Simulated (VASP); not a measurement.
OSZICAR of a VASP run on Cu$_{3}$Au (L1_2):

**OSZICAR**
```
       N       E                     dE             d eps       ncg     rms          rms(c)
DAV:   1     0.349488831312E+03    0.34949E+03   -0.19680E+04  5612   0.257E+03
DAV:   2     0.166883214680E+02   -0.33280E+03   -0.32347E+03  5480   0.434E+02
DAV:   3    -0.161095971573E+02   -0.32798E+02   -0.31346E+02  7014   0.174E+02
DAV:   4    -0.171818888626E+02   -0.10723E+01   -0.10645E+01  7578   0.346E+01
DAV:   5    -0.171955815328E+02   -0.13693E-01   -0.13674E-01  7908   0.319E+00    0.152E+01
DAV:   6    -0.157618283753E+02    0.14338E+01   -0.27140E+01  6226   0.117E+02    0.749E+00
DAV:   7    -0.146045561614E+02    0.11573E+01   -0.70222E+00  6606   0.868E+01    0.471E+00
DAV:   8    -0.146044122053E+02    0.14396E-03   -0.48324E-01  7532   0.826E+00    0.322E+00
DAV:   9    -0.146128197225E+02   -0.84075E-02   -0.35438E-01  8862   0.185E+01    0.185E+00
DAV:  10    -0.145837242026E+02    0.29096E-01   -0.86960E-02  8202   0.126E+01    0.979E-01
DAV:  11    -0.145774421714E+02    0.62820E-02   -0.58241E-02  8420   0.521E+00    0.303E-01
DAV:  12    -0.145774499389E+02   -0.77675E-05   -0.46723E-03  8290   0.122E+00    0.525E-02
DAV:  13    -0.145774227571E+02    0.27182E-04   -0.22255E-04  8102   0.188E-01    0.146E-02
DAV:  14    -0.145774217889E+02    0.96818E-06   -0.26946E-05  8184   0.105E-01    0.509E-03
DAV:  15    -0.145774217262E+02    0.62710E-07   -0.24935E-06  7834   0.535E-02    0.868E-04
DAV:  16    -0.145774215888E+02    0.13740E-06   -0.91573E-08  3366   0.706E-03    0.382E-04
DAV:  17    -0.145774215735E+02    0.15293E-07   -0.43500E-08  2998   0.453E-03
   1 F= -.14577422E+02 E0= -.14577198E+02  d E =-.670748E-03
```

**Question.** Which electronic solver shows in the log?

**Answer.** It is blocked Davidson (ALGO = Normal, or the opening steps of other solvers). The INCAR had ALGO = Normal.

**Question.** Can the final energy be trusted as converged?

**Answer.** The calculation finished and met its thresholds. It stopped with EDIFF = 1E-7, NELM = 100 (PBE GGA, plane waves, VASP's PBE PAW potentials (set 64)).

The compound is Cu3Au in the L1_2 structure. This cell was strained or had an atom moved on purpose.
